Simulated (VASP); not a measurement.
A run of VASP 6.6.1 is set up as follows.

INCAR

```
PREC = Accurate ; ENCUT = 600
EDIFF = 1E-7 ; ISMEAR = 0
SIGMA = 0.05 ; LREAL = False
LASPH = True ; NELM = 60
ALGO = Normal ; ISIF = 3
LWAVE = False ; LCHARG = False
GGA = CA ; IBRION = 2
NSW = 40 ; EDIFFG = -0.01
```

Contents of KPOINTS:

```
Automatic mesh
0
Gamma
  4 4 4
```

File POSCAR:

```
SiH8N2F6
1.0
    0.0000000000      4.1975000000      4.1975000000
    4.1975000000      0.0000000000      4.1975000000
    4.1975000000      4.1975000000      0.0000000000
Si F N H
1 6 2 8
Direct
    0.0000000000      0.0000000000      0.0000000000
    0.7974985110      0.2025014890      0.2025014890
    0.2025014890      0.7974985110      0.7974985110
    0.2025014890      0.7974985110      0.2025014890
    0.7974985110      0.2025014890      0.7974985110
    0.2025014890      0.2025014890      0.7974985110
    0.7974985110      0.7974985110      0.2025014890
    0.2500000000      0.2500000000      0.2500000000
    0.7500000000      0.7500000000      0.7500000000
    0.3208363046      0.3208363046      0.3208363046
    0.6791636954      0.6791636954      0.6791636954
    0.0374910861      0.3208363046      0.3208363046
    0.9625089139      0.6791636954      0.6791636954
    0.3208363046      0.0374910861      0.3208363046
    0.6791636954      0.9625089139      0.6791636954
    0.3208363046      0.3208363046      0.0374910861
    0.6791636954      0.6791636954      0.9625089139
```

Potentials or basis: VASP PAW LDA potentials, release 64 (Si, F, N, H).

Run with:

```console
$ cat potpaw_LDA.64/Si/POTCAR potpaw_LDA.64/F/POTCAR potpaw_LDA.64/N/POTCAR potpaw_LDA.64/H/POTCAR > POTCAR
$ mpirun -np 1 vasp_std > vasp.out
```

Task: What does it give for the space group after relaxing (to 0.05 Å)?

Result: Fm-3m (No. 225).

Task: Estimate the band gap on the k mesh.

Result: 7.08 eV, direct.

Forces in eV/Å, atoms in the order of the input:
```
Si   0.000  0.000  0.000
F    0.010  0.000  0.000
F   -0.010  0.000  0.000
F    0.000  0.010  0.000
F    0.000 -0.010  0.000
F    0.000  0.000  0.010
F    0.000  0.000 -0.010
N    0.000  0.000  0.000
N    0.000  0.000  0.000
H    0.001  0.001  0.001
H   -0.001 -0.001 -0.001
H    0.001 -0.001 -0.001
H   -0.001  0.001  0.001
H   -0.001  0.001 -0.001
H    0.001 -0.001  0.001
H   -0.001 -0.001  0.001
H    0.001  0.001 -0.001
```

The LDA cell relaxation behind this (17 atoms in its input) took 6.1 min of wall time on one MPI rank of AMD EPYC 9R45 (Zen 5). The host was shared, so the time is rough.
